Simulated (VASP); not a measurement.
Method: PBE GGA, VASP's PBE PAW potentials (set 64) (plane waves; VASP).

Input for VASP

**KPOINTS**
```
Automatic mesh
0
Gamma
11 11 11
0 0 0
```

### INCAR
```
! general
SYSTEM   =  Pb
PREC     =  Accurate
ENCUT    =  400
LREAL    =  .FALSE.
LASPH    =  .TRUE.
ISYM     =  -1

! electronic loop
EDIFF    =  1E-6
NELM     =  100
ALGO     =  Normal
LMAXMIX  =  4

! smearing
ISMEAR   =  1
SIGMA    =  0.1

! functional
GGA      =  PE

! ions
ISIF     =  2

! output
LWAVE    =  .FALSE.
LCHARG   =  .FALSE.
```

### POSCAR
```
Pb
1.0
  0.0000000000   2.5422660000   2.4744460000
  2.4550720000   0.0000000000   2.4744460000
  2.4550720000   2.5422660000   0.0000000000
Pb
1
Cartesian
  0.0000000000   0.0000000000   0.0000000000
```

POTCAR, in this order: Pb_d (PBE.64 set). Program: vasp_std.

Output

File OUTCAR:
```
 ion  position               nearest neighbor table
   1  0.000  0.000  0.000-
 Subroutine IBZKPT returns following result:
 Found   1331 irreducible k-points:

 Following reciprocal coordinates:
            Coordinates               Weight
  0.000000  0.000000  0.000000      1.000000
  0.090909  0.000000 -0.000000      1.000000
  0.181818  0.000000  0.000000      1.000000
  0.272727  0.000000  0.000000      1.000000
  0.363636  0.000000  0.000000      1.000000
  0.454545 -0.000000 -0.000000      1.000000
 -0.454545  0.000000  0.000000      1.000000
 -0.363636 -0.000000 -0.000000      1.000000
 -0.272727  0.000000  0.000000      1.000000
 -0.181818 -0.000000  0.000000      1.000000
 -0.090909  0.000000  0.000000      1.000000
  0.000000  0.090909  0.000000      1.000000
  0.090909  0.090909  0.000000      1.000000
  0.181818  0.090909  0.000000      1.000000
  0.272727  0.090909  0.000000      1.000000
  0.363636  0.090909  0.000000      1.000000
  0.454545  0.090909  0.000000      1.000000
 -0.454545  0.090909 -0.000000      1.000000
 -0.363636  0.090909  0.000000      1.000000
 -0.272727  0.090909 -0.000000      1.000000
 -0.181818  0.090909  0.000000      1.000000
 -0.090909  0.090909  0.000000      1.000000
  0.000000  0.181818  0.000000      1.000000
  0.090909  0.181818 -0.000000      1.000000
  0.181818  0.181818  0.000000      1.000000
  0.272727  0.181818  0.000000      1.000000
  0.363636  0.181818  0.000000      1.000000
  0.454545  0.181818  0.000000      1.000000
 -0.454545  0.181818  0.000000      1.000000
 -0.363636  0.181818 -0.000000      1.000000
 -0.272727  0.181818  0.000000      1.000000
 -0.181818  0.181818  0.000000      1.000000
 -0.090909  0.181818  0.000000      1.000000
...
```

File OSZICAR:
```
       N       E                     dE             d eps       ncg     rms          rms(c)
DAV:   1     0.940270437853E+02    0.94027E+02   -0.64226E+03 29836   0.123E+03
DAV:   2     0.699814187119E+00   -0.93327E+02   -0.91560E+02 30104   0.300E+02
DAV:   3    -0.347405243340E+01   -0.41739E+01   -0.41482E+01 34518   0.758E+01
DAV:   4    -0.356718641256E+01   -0.93134E-01   -0.93038E-01 35243   0.125E+01
DAV:   5    -0.357115667632E+01   -0.39703E-02   -0.39702E-02 37066   0.226E+00    0.517E-01
DAV:   6    -0.356217008345E+01    0.89866E-02   -0.14936E-02 35799   0.233E+00    0.261E-01
DAV:   7    -0.356009411675E+01    0.20760E-02   -0.66582E-03 35138   0.147E+00    0.913E-02
DAV:   8    -0.356005706280E+01    0.37054E-04   -0.40074E-04 34134   0.381E-01    0.103E-02
DAV:   9    -0.356005399662E+01    0.30662E-05   -0.11196E-05 38948   0.624E-02    0.501E-03
DAV:  10    -0.356005317257E+01    0.82405E-06   -0.10352E-06 20309   0.106E-02
   1 F= -.35600532E+01 E0= -.35601139E+01  d E =0.182283E-03
```

File OUTCAR:
```
------------------------ aborting loop because EDIFF is reached ----------------------------------------
  FORCE on cell =-STRESS in cart. coord.  units (eV):
  Direction    XX          YY          ZZ          XY          YZ          ZX
  --------------------------------------------------------------------------------------
  Total        0.3202588      0.1146524      0.2548013      0.0000056      0.0000034      0.0000065
  in kB       16.6118659      5.9470373     13.2165759      0.0002912      0.0001788      0.0003367
  external PRESSURE =      11.9251597 kB  Pullay stress =       0.0000000 kB
  volume of cell :       30.89
      direct lattice vectors                 reciprocal lattice vectors
     0.000000000  2.542266000  2.474446000    -0.203660015  0.196674935  0.202065432
     2.455072000  0.000000000  2.474446000     0.203660015 -0.196674935  0.202065432
     2.455072000  2.542266000  0.000000000     0.203660015  0.196674935 -0.202065432
 POSITION                                       TOTAL-FORCE (eV/Angst)
 -----------------------------------------------------------------------------------
      0.00000      0.00000      0.00000        -0.000004      0.000006     -0.000001
 -----------------------------------------------------------------------------------
    total drift:                               -0.000004      0.000006     -0.000001
  FREE ENERGIE OF THE ION-ELECTRON SYSTEM (eV)
  ---------------------------------------------------
  free  energy   TOTEN  =        -3.5600531726 eV

  energy  without entropy=       -3.5602354554  energy(sigma->0) =       -3.56011393
```
(Selected blocks of OUTCAR.)

The crystal is fcc Pb with its lattice strained to orthorhombic symmetry (Fmmm), one atom per primitive cell. The cell was not relaxed at this level. The run is one of a series of settings (ISYM = -1 against the base run), some of them coarse on purpose.
